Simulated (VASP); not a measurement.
# From one sheet to two: SnSe monolayer, part 7 of 7

Aim: relax SnSe monolayer, place its levels against the vacuum, then find how two sheets stack and bind.

VASP 6.6.1, plane waves and PAW; the level of theory is named at each step.

So far. Step 15 (A rigid stacking): Energy at zero smearing: -15.92840 eV. Step 16 (Relaxing the bilayer): The run ended after 22 ionic steps, 0.017 eV below its first step, once the forces on the free atoms met EDIFFG = -0.004.

### 17. Levels and bands of the bilayer

Level of this step: optB86b-vdW; plane waves and PAW (Sn, Se) (VASP).

The same static run as for one sheet shows what the neighbour does to the levels.

File INCAR:

```
SYSTEM = SnSe
PREC = Normal
ENCUT = 350
EDIFF = 1E-06
NELM = 120
ISMEAR = 0
SIGMA = 0.03
LREAL = .FALSE.
ALGO = Fast
GGA = MK
AGGAC = 0
LUSE_VDW = .TRUE.
PARAM1 = 0.1234
PARAM2 = 1
LASPH = .TRUE.
NBANDS = 28
LORBIT = 11
LWAVE = .FALSE.
LCHARG = .FALSE.
KPAR = 4
IDIPOL = 3
LDIPOL = .TRUE.
DIPOL = 0.5 0.5 0.5
LVHAR = .TRUE.
LVACPOTAV = .TRUE.
NEDOS = 1500
```

File POSCAR:

```
SnSe
1.0
    4.2966651116      0.0000000000      0.0000000000
    0.0000000000      4.2692738938      0.0000000000
    0.0000000000      0.0000000000     25.7242363672
Sn Se
4 4
Direct
    0.0829193454      0.0000000000      0.4438204660
    0.5783578604      0.5000000000      0.3309635315
    0.0783578604      0.5000000000      0.6690364685
    0.5829193454      0.0000000000      0.5561795340
    0.5396382393      0.5000000000      0.4366781173
    0.0390845549      0.0000000000      0.3376386513
    0.5390845549      0.0000000000      0.6623613487
    0.0396382393      0.5000000000      0.5633218827
```

File KPOINTS:

```
Automatic mesh
0
Gamma
7 7 1
0 0 0
```

File KPOINTS_OPT:

```
Line mode
14
Line-mode
Reciprocal
  0.00000000   0.00000000   0.00000000 GAMMA
 -0.50000000   0.00000000   0.00000000 X

 -0.50000000   0.00000000   0.00000000 X
 -0.50000000  -0.50000000   0.00000000 S

 -0.50000000  -0.50000000   0.00000000 S
  0.00000000  -0.50000000   0.00000000 Y

  0.00000000  -0.50000000   0.00000000 Y
  0.00000000   0.00000000   0.00000000 GAMMA

  0.00000000   0.00000000   0.00000000 GAMMA
 -0.50000000  -0.50000000   0.00000000 S
```

Potentials, in the order of the species: Sn and Se (PBE family, release 64).

Started as:

```
mpirun -np 4 vasp_std
```

The log of the run:

```text
[... set-up lines as in an earlier step ...]
 entering main loop
       N       E                     dE             d eps       ncg     rms          rms(c)
DAV:   1     0.244032009707E+03    0.24403E+03   -0.10695E+04   896   0.775E+02
DAV:   2     0.160460517886E+02   -0.22799E+03   -0.22190E+03  1272   0.158E+02
DAV:   3    -0.158543322894E+02   -0.31900E+02   -0.31506E+02  1060   0.645E+01
DAV:   4    -0.171630523961E+02   -0.13087E+01   -0.13018E+01  1248   0.143E+01
DAV:   5    -0.171929519543E+02   -0.29900E-01   -0.29822E-01  1200   0.211E+00    0.628E+00
RMM:   6    -0.162729521098E+02    0.92000E+00   -0.16608E+00   912   0.385E+00    0.372E+00
RMM:   7    -0.162779815909E+02   -0.50295E-02   -0.12981E+00   987   0.318E+00    0.148E+00
RMM:   8    -0.162525425999E+02    0.25439E-01   -0.24155E-01   996   0.178E+00    0.341E-01
RMM:   9    -0.162432061345E+02    0.93365E-02   -0.37657E-02  1144   0.697E-01    0.113E-01
RMM:  10    -0.162424517923E+02    0.75434E-03   -0.11742E-02  1274   0.300E-01    0.915E-02
RMM:  11    -0.162402547149E+02    0.21971E-02   -0.27997E-03  1131   0.176E-01    0.366E-02
RMM:  12    -0.162397484035E+02    0.50631E-03   -0.59592E-04  1188   0.768E-02    0.236E-02
RMM:  13    -0.162390697334E+02    0.67867E-03   -0.36860E-04  1147   0.641E-02    0.148E-02
RMM:  14    -0.162390379660E+02    0.31767E-04   -0.97804E-05  1136   0.421E-02    0.893E-03
RMM:  15    -0.162391068044E+02   -0.68838E-04   -0.97827E-05  1137   0.365E-02    0.283E-03
RMM:  16    -0.162391534596E+02   -0.46655E-04   -0.51296E-05  1075   0.183E-02    0.162E-03
RMM:  17    -0.162391431166E+02    0.10343E-04   -0.40572E-05  1034   0.139E-02    0.268E-03
RMM:  18    -0.162392054660E+02   -0.62349E-04   -0.11080E-05   959   0.976E-03    0.895E-04
RMM:  19    -0.162392344610E+02   -0.28995E-04   -0.96912E-06   969   0.709E-03    0.821E-04
RMM:  20    -0.162392571543E+02   -0.22693E-04   -0.98209E-06   994   0.671E-03    0.492E-04
RMM:  21    -0.162392594210E+02   -0.22667E-05   -0.82286E-07   674   0.243E-03    0.276E-04
RMM:  22    -0.162392621200E+02   -0.26990E-05   -0.57889E-07   712   0.225E-03    0.620E-05
RMM:  23    -0.162392636103E+02   -0.14904E-05   -0.42340E-07   685   0.187E-03    0.152E-04
RMM:  24    -0.162392637946E+02   -0.18427E-06   -0.95805E-08   472   0.108E-03
 [... a notice as in an earlier step ...]

   1 F= -.16239264E+02 E0= -.16239264E+02  d E =-.958636E-11
 Start KPOINTS_OPT (optional k-point list driver)
k-point batch [1-16\70]
       N       E                     dE             ncg
DAV:   1     0.282404157897E+03   -0.59528E+04      896
DAV:   2    -0.314478145849E+04   -0.34272E+04     1356
DAV:   3    -0.362951070514E+04   -0.48473E+03     1048
DAV:   4    -0.364944971606E+04   -0.19939E+02     1324
DAV:   5    -0.364980035327E+04   -0.35064E+00     1180
DAV:   6    -0.364981118870E+04   -0.10835E-01     1364
DAV:   7    -0.364981135360E+04   -0.16490E-03     1156
DAV:   8    -0.364981135984E+04   -0.62360E-05     1168
DAV:   9    -0.364981136015E+04   -0.31330E-06      884
[...]
k-point batch [65-70\70]
       N       E                     dE             ncg
DAV:   1     0.180224918634E+04   -0.56902E+04      336
DAV:   2     0.458623809106E+03   -0.13436E+04      456
DAV:   3     0.289401451032E+03   -0.16922E+03      416
DAV:   4     0.284235634822E+03   -0.51658E+01      440
DAV:   5     0.284079691214E+03   -0.15594E+00      448
DAV:   6     0.284072309085E+03   -0.73821E-02      456
DAV:   7     0.284072031302E+03   -0.27778E-03      440
DAV:   8     0.284072015567E+03   -0.15735E-04      432
DAV:   9     0.284072014633E+03   -0.93414E-06      344
```

Elapsed: 89 s, on 4 MPI ranks of AMD EPYC 9R45, shared host; peak memory 2.1 GiB; 5.8 min of CPU time.

From OUTCAR (step 17):

```text
   NELECT =      40.0000    total number of electrons

 E-fermi :  -0.6112

 k-point     1 :       0.0000    0.0000    0.0000
  band No.  band energies     occupation
    ...
     16      -2.6308      2.00000
     17      -2.4360      2.00000
     18      -2.3737      2.00000
     19      -1.1821      2.00000
     20      -1.1676      2.00000
     21       0.2368      0.00000
     22       1.7499      0.00000
     23       2.5549      0.00000
     24       2.6882      0.00000
     25       2.9559      0.00000
    ...

Total vdW correction in eV:     11.9843083

  Total        0.0305687     -0.3264926     -0.0586718      0.0000000      0.0000000      0.0000000
  in kB        0.1037910     -1.1085516     -0.1992104      0.0000000      0.0000000      0.0000000
  external PRESSURE =      -0.4013237 kB  Pullay stress =       0.0000000 kB

 POSITION                                       TOTAL-FORCE (eV/Angst)
 -----------------------------------------------------------------------------------
      0.35628      0.00000     11.41694        -0.002777      0.000000     -0.001175
      2.48501      2.13464      8.51378        -0.001131      0.000000      0.002777
      0.33668      2.13464     17.21045        -0.001131      0.000000     -0.002777
      2.50461      0.00000     14.30729        -0.002777      0.000000      0.001175
      2.31864      2.13464     11.23321         0.003691      0.000000      0.001355
      0.16793      0.00000      8.68550         0.000216      0.000000     -0.000417
      2.31627      0.00000     17.03874         0.000216      0.000000      0.000417
      0.17031      2.13464     14.49103         0.003691      0.000000     -0.001355
 -----------------------------------------------------------------------------------
    total drift:                               -0.000923     -0.000000      0.000002

  FREE ENERGIE OF THE ION-ELECTRON SYSTEM (eV)
  ---------------------------------------------------
  free  energy   TOTEN  =       -16.2392637946 eV

  energy  without entropy=      -16.2392637946  energy(sigma->0) =      -16.23926379

Total vdW correction in eV:     11.9843063

 vacuum level on the upper side and lower side of the slab         3.815         3.815

[... 10 parts as in an earlier step ...]

[... 8 further parts left out ...]
```

This step gave:

```
electronic cycles                                 : 24
Fermi energy                                      : -0.6112 eV
least gap on mesh and path                        : 0.7911 eV
least direct gap on mesh and path                 : 0.7984 eV
vacuum levels                                     : 3.815, 3.815 eV
ionisation potentials of the upper and lower face : 4.498, 4.498 eV
electron affinities of the upper and lower face   : 3.707, 3.707 eV
```

The electronic bands at the labelled points (eV, zero at the valence-band top; v1 is the highest filled band, c1 the lowest empty one):

| point | v4 | v3 | v2 | v1 | c1 | c2 | c3 | c4 |
| --- | --- | --- | --- | --- | --- | --- | --- | --- |
| Γ | -1.75 | -1.69 | -0.50 | -0.48 | 0.92 | 2.43 | 3.24 | 3.37 |
| 0.46 of the way | -1.12 | -0.98 | -0.62 | -0.57 | 1.26 | 1.71 | 2.59 | 2.63 |
| X | -0.70 | -0.70 | -0.23 | -0.23 | 1.18 | 1.18 | 1.57 | 1.57 |
| 0.46 of the way | -1.66 | -1.66 | -1.18 | -1.18 | 1.89 | 1.89 | 2.89 | 2.89 |
| S | -1.77 | -1.77 | -1.69 | -1.69 | 2.86 | 2.86 | 3.08 | 3.08 |
| 0.54 of the way | -1.65 | -1.51 | -1.29 | -1.24 | 1.84 | 2.08 | 2.78 | 2.85 |
| Y | -0.55 | -0.43 | -0.36 | -0.35 | 1.22 | 1.36 | 1.36 | 1.38 |
| 0.54 of the way | -1.03 | -1.02 | -0.74 | -0.57 | 1.17 | 2.15 | 2.32 | 2.47 |
| Γ | -1.75 | -1.69 | -0.50 | -0.48 | 0.92 | 2.43 | 3.24 | 3.37 |
| 0.54 of the way | -1.49 | -1.47 | -0.58 | -0.37 | 1.16 | 1.72 | 2.45 | 2.48 |
| S | -1.77 | -1.77 | -1.69 | -1.69 | 2.86 | 2.86 | 3.08 | 3.08 |

Of the projections kept (Sn, Se), the largest for each band there; the rest of the weight can lie on other orbitals:

| point | v4 | v3 | v2 | v1 | c1 | c2 | c3 | c4 |
| --- | --- | --- | --- | --- | --- | --- | --- | --- |
| Γ | Se 0.77 | Se 0.77 | Se 0.74 | Se 0.72 | Sn 0.93 | Sn 0.77 | Sn 0.72 | Sn 0.65 |
| X | Sn 0.60 | Sn 0.60 | Sn 0.51 | Sn 0.51 | Sn 0.72 | Sn 0.72 | Sn 0.61 | Sn 0.61 |
| S | Se 0.57 | Se 0.57 | Se 0.58 | Se 0.58 | Sn 0.68 | Sn 0.68 | Sn 0.76 | Sn 0.76 |
| Y | Sn 0.50 | Sn 0.57 | Sn 0.58 | Sn 0.65 | Sn 0.82 | Sn 0.75 | Sn 0.77 | Sn 0.63 |
| Γ | Se 0.77 | Se 0.77 | Se 0.74 | Se 0.72 | Sn 0.93 | Sn 0.77 | Sn 0.72 | Sn 0.65 |
| S | Se 0.57 | Se 0.57 | Se 0.58 | Se 0.58 | Sn 0.68 | Sn 0.68 | Sn 0.76 | Sn 0.76 |

Zero at the Fermi level. Table of planar average of the electrostatic potential by height:

height (Å), planar average of the electrostatic potential (eV) and a bar from the least value:
```
      0.0        4.4 ##############################
      0.5        4.4 ##############################
      1.0        4.4 ##############################
      1.5        4.4 ##############################
      2.0        4.4 ##############################
      2.5        4.4 ##############################
      3.0        4.4 ##############################
      3.5        4.4 ##############################
      4.0        4.4 ##############################
      4.5        4.4 ##############################
      5.0        4.4 ##############################
      5.5        4.4 ##############################
      6.0        4.4 ##############################
      6.5        4.2 ##############################
      7.0        3.7 #############################
      7.5        1.3 ########################
      8.0       -5.4 ###########
      8.5      -10.8 
      9.0       -9.2 ###
      9.5       -1.0 ###################
     10.0        2.2 ##########################
     10.5       -2.3 #################
     11.0       -9.8 ##
     11.5      -10.6 
     12.0       -4.2 #############
     12.5        1.7 #########################
     13.0        2.7 ###########################
     13.5       -1.0 ###################
     14.0       -8.6 ####
     14.5      -10.8 
     15.0       -6.5 #########
     15.5        1.4 ########################
     16.0        1.5 ########################
     16.5       -6.0 #########
     17.0      -10.8 
     17.5       -8.9 ####
     18.0       -1.2 ###################
     18.5        3.1 ###########################
     19.0        4.1 #############################
     19.5        4.3 ##############################
     20.0        4.4 ##############################
     20.5        4.4 ##############################
     21.0        4.4 ##############################
     21.5        4.4 ##############################
     22.0        4.4 ##############################
     22.5        4.4 ##############################
     23.0        4.4 ##############################
     23.5        4.4 ##############################
     24.0        4.4 ##############################
     24.5        4.4 ##############################
     25.0        4.4 ##############################
     25.5        4.4 ##############################
```

Density of states in the PAW spheres, an atom over height of the layer and energy from the Fermi level.

Ten even steps from '0' (0.00 states/eV) to '9' (1.07 states/eV), each cell a mean:
```
00000000
00000000
23222232
46644664
22222222
38733783
35622653
46733764
35433453
24433442
23433432
12222221
11222211
00000000
00000000
00000000
10011001
20033002
91166119
91177119
30155103
00022000
```
Columns: height of the layer (Å) from 8.5 to 17.2 (not evenly spaced); rows upwards: energy from the Fermi level (eV) from -7.9 to 0.5.

The map of layer states is cut here 0.5 eV above the Fermi level, so it leaves out the states above that.

The vacuum level lies 4.50 eV above the highest filled level at the upper face; both faces agree, as the slab has next to no dipole.

The program found no field-free point at its default tolerance, but its printed level agrees with the flat part of the planar average.

### 18. Derived quantities

This step: monolayer and bilayer, optB86b-vdW; plane waves and PAW (VASP 6.6.1).

Derived from the runs above.

Numbers from this step:

```yaml
polarisability_per_area_of_the_slab_or_monolayer: 0.4409 Å
gap_with_spin_orbit: 0.8525 eV
binding_energy: -35.14 meV/Å²
interlayer_gap: 2.890 Å
bilayer_gap: 0.7911 eV
bilayer_level_below_vacuum: 4.498 eV
lattice_a: 4.297 Å
lattice_b: 4.269 Å
thickness: 2.812 Å
monolayer_gap: 0.9191 eV
ionisation_potential_at_the_upper_face: 4.408 eV
```

VASP counts both for electrons: a positive EFIELD is a field along -c, and a positive dipole, in electrons times A, points along -c. Field, by row:

| EFIELD (eV/Å) | dipole along z of the monolayer (e Å) | energy change of the monolayer (eV) |
| --- | --- | --- |
| -0.1 | -0.05616 | -0.002809 |
| 0 | 0 | 0 |
| 0.1 | 0.05616 | -0.002809 |

Rigid sheets, 3.1 Å apart. Stackings, by row:

| stacking | energy above the lowest (meV/Å²) |
| --- | --- |
| same orientation, shift 0.00 0.50 | 0 |
| turned by 180 degrees, shift 0.50 0.00 | 0.2107 |
| same orientation, shift 0.50 0.00 | 0.2378 |
| turned by 180 degrees, shift 0.00 0.50 | 1.619 |
| same orientation, shift 0.00 0.00 | 7.411 |
| turned by 180 degrees, shift 0.00 0.00 | 7.818 |
| turned by 180 degrees, shift 0.50 0.50 | 16.05 |
| same orientation, shift 0.50 0.50 | 20.5 |

The polarisability is the slope of the dipole against the field, as a volume for each unit of area.

### 19. What came out

| Property | Result |
| --- | --- |
| lattice a | 4.30 Å |
| monolayer gap | 0.919 eV |
| gap with spin orbit | 0.853 eV |
| binding energy | -35.1 meV/Å² |
| interlayer gap | 2.89 Å |
| bilayer gap | 0.791 eV |
| polarisability per area of the slab or monolayer | 0.441 Å |

**Reading.** The monolayer relaxes to a = 4.297 Å and b = 4.269 Å and has a gap of 0.92 eV (0.85 eV with spin-orbit coupling). The ionisation potential is 4.41 eV at both faces. Of 8 rigid stackings the lowest has the upper sheet in the same orientation and shifted by (0.00, 0.50) in cell vectors, and the highest lies 20.5 meV/Å² above it. Relaxed, the sheets lie 2.89 Å apart and bind by 35.1 meV/Å². The next stacking lies close, and only the lowest was relaxed, so the order could change. The second sheet narrows the gap, to 0.79 eV. All runs are without spin polarisation. The bilayer keeps the monolayer's lattice, and only high-symmetry stackings were tried. Semilocal gaps are too small. Levels against the vacuum, binding and the bilayer's gap are without spin-orbit coupling.

[Lines on the potential files, build, host, timing and source positions are cut from VASP's logs without a mark.]

[Logs are printed without paths, hosts, clocks, repeated set-up lines and the standing remarks that a program may print on its own settings, such as how far it seeks lower states.]

[Hosts, paths, dates, database ids (printed as entryN), source tags and the programs' standing remarks are cut or masked in the printed files.]

[Runs that stopped without an error message from VASP are left out.]

[In band tables of VASP the shares of atoms and orbitals are scaled to a sum of 1 inside the atoms' spheres.]
